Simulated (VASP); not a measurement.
Given:

```
CELL_PARAMETERS angstrom
      1.86427    -3.22902     0.00000
      1.86427     3.22902     0.00000
      0.00000     0.00000     6.05676
ATOMIC_POSITIONS crystal
  Zr 0.00000 0.00000 0.00000
  S  0.33333 0.66667 0.23863
  S  0.66667 0.33333 0.76137
```

The numbers are results of SCAN meta-GGA, VASP's PBE PAW potentials (set 64) (plane waves; VASP), not measurements. Run with 520 eV cut-off, 7×7×4 Γ-centred mesh, Gaussian smearing of 0.050 eV, potentials Zr_sv S.

Problem. The ions and cell shape at fixed volume are relaxed. Give the cell that the relaxation ends in.

Solution. 
```
CELL_PARAMETERS angstrom
      1.84803    -3.20088     0.00000
      1.84803     3.20088     0.00000
      0.00000     0.00000     6.16370
ATOMIC_POSITIONS crystal
  Zr 0.00000 0.00000 0.00000
  S  0.33333 0.66667 0.23239
  S  0.66667 0.33333 0.76761
```
Space group P-3m1 (164), at a tolerance of 0.03 Å.

Problem. How much energy does the relaxation gain?

Solution. The energy (σ→0) changes by -5.7 meV/atom, in 6 ionic steps.

```tsv
step	E(σ→0) (eV)	max force (eV/Å)	pressure (GPa)	volume (Å³)
1	-55.2795	0.334	-2.74	72.92
2	-55.2895	0.187	-1.86	72.92
3	-55.2944	0.012	-0.86	72.92
4	-55.2946	0.050	-0.68	72.92
5	-55.2963	0.018	-0.53	72.92
6	-55.2965	0.005	-0.48	72.92
```

The compound is ZrS2 in the 1T layered structure. This cell is one point of a volume scan, at 1.03 of the reference volume. Symmetry was kept, so distortions that lower it aren't found.
